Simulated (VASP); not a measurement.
A convergence study with VASP on BN (space group no. 216 when undisturbed): a few settings are varied, all else stays as given below, so the limit is that of these other settings. One atom is moved off its site, so that forces are finite.

```
BN
1.0
    0.00000     1.79846     1.79846
    1.79846     0.00000     1.79846
    1.79846     1.79846     0.00000
B N
1 1
Cartesian
  0.02887   0.02887   0.02887
  0.89923   0.89923   0.89923
```

All values below come from PBE GGA, VASP's PBE PAW potentials (set 64) (plane waves; VASP). The last row used: 400 eV cut-off, 12×12×12 Γ-centred mesh, Fermi-Dirac smearing of 0.020 eV, potentials B N.

Gaps are read on the run's mesh, which can miss a band edge.

| setting | E (eV/atom) | pressure (GPa) | gap on the mesh (eV) | irreducible k-points |
|---|---|---|---|---|
| EDIFF = 1E-01 | -8.7094 | 13.00 | 4.185 | 189 |
| EDIFF = 1E-02 | -8.7021 | 3.24 | 4.140 | 189 |
| EDIFF = 1E-03 | -8.7021 | 3.24 | 4.140 | 189 |
| EDIFF = 1E-04 | -8.7021 | 3.54 | 4.149 | 189 |
| EDIFF = 1E-05 | -8.7021 | 3.62 | 4.151 | 189 |
| EDIFF = 1E-06 | -8.7021 | 3.57 | 4.151 | 189 |
| EDIFF = 1E-07 | -8.7021 | 3.57 | 4.151 | 189 |
| EDIFF = 1E-08 | -8.7021 | 3.57 | 4.151 | 189 |
| EDIFF = 1E-10 | -8.7021 | 3.57 | 4.151 | 189 |
| EDIFF = 1E-12 | -8.7021 | 3.57 | 4.151 | 189 |

Left out are rungs that failed or repeat a setting and relaxations that didn't move; long series are thinned to 24 rows.

The structure is a typed BN crystal (space group no. 216). The cell was not relaxed at this level, it is distorted from the ideal structure.
